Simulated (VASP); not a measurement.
Wanted: the native input for a VASP 6.6.1 run.

```
Task                   : single point
Functional             : PBE
Potentials or basis    : VASP PAW PBE potentials, release 64 (Ru_pv, V_sv, N)
Cutoff                 : 520 eV
k mesh                 : 5 × 5 × 5
Occupations            : fermi-dirac, width 0.001 eV
Spin                   : no spin polarisation
Dipole correction      : no
Further INCAR settings : ALGO = Normal; EDIFF = 1e-06; NBANDS = 37
```

The structure of V3RuN lies in POSCAR:

```
V3RuN
1.0
    3.9102452014      0.0000000000      0.0000000000
    0.0000000000      3.9102452014      0.0000000000
    0.0000000000      0.0000000000      3.9102452014
Ru V N
1 3 1
Direct
    0.0000000000      0.0000000000      0.0000000000
    0.0000000000      0.5000000000      0.5000000000
    0.5000000000      0.0000000000      0.5000000000
    0.5000000000      0.5000000000      0.0000000000
    0.5000000000      0.5000000000      0.5000000000
```

The cell was built by a generator and needn't be a form met in nature.

One way to write it, as run:

INCAR

```
PREC     = Accurate       # precision mode
ENCUT    = 520            # plane-wave cutoff, eV
EDIFF    = 1E-6           # SCF threshold, eV
ISMEAR   = -1             # smearing method
SIGMA    = 0.001          # smearing width, eV
LREAL    = False          # projectors in reciprocal space
LASPH    = True           # aspherical terms in the spheres
NELM     = 100            # most SCF steps
ALGO     = Normal         # electronic algorithm
ISIF     = 2              # what is computed and relaxed
LWAVE    = False          # write WAVECAR
LCHARG   = False          # write CHGCAR
GGA      = PE             # functional
NBANDS   = 37             # bands
```

KPOINTS

```
regular mesh
0
Gamma
  5 5 5
```

Potentials or basis: VASP PAW PBE potentials, release 64 (Ru_pv, V_sv, N).

Run with:

```bash
$ cat potpaw_PBE.64/Ru_pv/POTCAR potpaw_PBE.64/V_sv/POTCAR potpaw_PBE.64/N/POTCAR > POTCAR
$ mpirun -np 1 vasp_std > vasp.out
```

It gave:

| Quantity | Value |
| --- | --- |
| Pressure | 0.6 GPa |
| Band gap on the k mesh | none (metal or under the smearing width) |

Caveat: the run has no spin polarisation.

It took 15 s on 1 thread of Intel(R) Xeon(R) 6975P-C (Granite Rapids), with other jobs on the host, peak memory 0.17 GiB.
